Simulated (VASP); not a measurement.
**Mg2Si in VASP 6.6.1, single-point calculation**

INCAR

```
LASPH = .TRUE.
NELM = 86
LCHARG = .FALSE.
NBANDS = 11
ISMEAR = -1
SIGMA = 0.02
IBRION = -1
NSW = 0
LREAL = .FALSE.
ENCUT = 520
ISIF = 2
GGA = PE
LWAVE = .FALSE.
PREC = Accurate
EDIFF = 1E-7
```

KPOINTS

```
KPOINTS created by Atomic Simulation Environment
0
Gamma
4 4 4
0 0 0
```

POSCAR

```
Si Mg
 1.0000000000000000
     0.0000000000000000    6.0483599999999997    6.0483599999999997
     6.0483599999999997    0.0000000000000000    6.0483599999999997
     6.0483599999999997    6.0483599999999997    0.0000000000000000
 Si  Mg
   1   2
Cartesian
  0.0000000000000000  0.0000000000000000  0.0000000000000000
  3.0241799999999999  3.0241799999999999  3.0241799999999999
  9.0725400000000000  9.0725400000000000  9.0725400000000000
```

The recommended PBE PAW datasets give the neutral cell 8 valence electrons.

Command

```
mpirun -np 1 vasp_std
```

How does this run end, and what does it give?

It converged. Results: gap between bands v and c on the k mesh -0.07 eV (bands overlap: a metal); least direct gap on the k mesh 0.00 eV; pressure -0.5 GPa. Band v is the last that the valence electrons fill when counted band by band, and c is the next.

OSZICAR

```
N       E                     dE             d eps       ncg     rms          rms(c)
DAV:   1     0.110086399856E+02    0.11009E+02   -0.14945E+03   176   0.388E+02
DAV:   2     0.724797752722E+00   -0.10284E+02   -0.10088E+02   249   0.406E+01
DAV:   3    -0.588897155905E+00   -0.13137E+01   -0.12756E+01   202   0.116E+01
DAV:   4    -0.638347463152E+00   -0.49450E-01   -0.48035E-01   209   0.286E+00
DAV:   5    -0.639523778142E+00   -0.11763E-02   -0.11756E-02   234   0.498E-01    0.842E-01
DAV:   6    -0.561145306486E+00    0.78378E-01   -0.63709E-01   179   0.991E-01    0.272E-01
DAV:   7    -0.560661303894E+00    0.48400E-03   -0.14020E-02   194   0.401E-01    0.161E-01
DAV:   8    -0.561873305600E+00   -0.12120E-02   -0.62010E-03   182   0.321E-01    0.643E-02
DAV:   9    -0.562484386957E+00   -0.61108E-03   -0.81955E-04   206   0.984E-02    0.399E-02
DAV:  10    -0.562797539909E+00   -0.31315E-03   -0.50728E-04   179   0.809E-02    0.131E-02
DAV:  11    -0.562787883311E+00    0.96566E-05   -0.35110E-05   206   0.149E-02    0.520E-03
DAV:  12    -0.562790469914E+00   -0.25866E-05   -0.14166E-05   188   0.112E-02    0.146E-03
DAV:  13    -0.562789725076E+00    0.74484E-06   -0.21826E-06   194   0.615E-03    0.206E-03
DAV:  14    -0.562789642419E+00    0.82657E-07   -0.47329E-06   185   0.442E-03    0.114E-03
DAV:  15    -0.562789598805E+00    0.43615E-07   -0.23784E-07   167   0.133E-03
   1 F= -.56278960E+00 E0= -.54474639E+00  d E =-.360864E-01
```

These settings aren't sound, so the numbers aren't properties of the crystal.

The fault: cell typed in bohr.

On sound settings PBE gives a gap of 0.24 eV on its mesh and a pressure of -1.0 GPa for the intended cell.

Timing: the VASP run behind this (3 atoms in its input) took 50 s (wall time) on one MPI rank of Intel Xeon Platinum 8488C. The host was shared with other jobs.
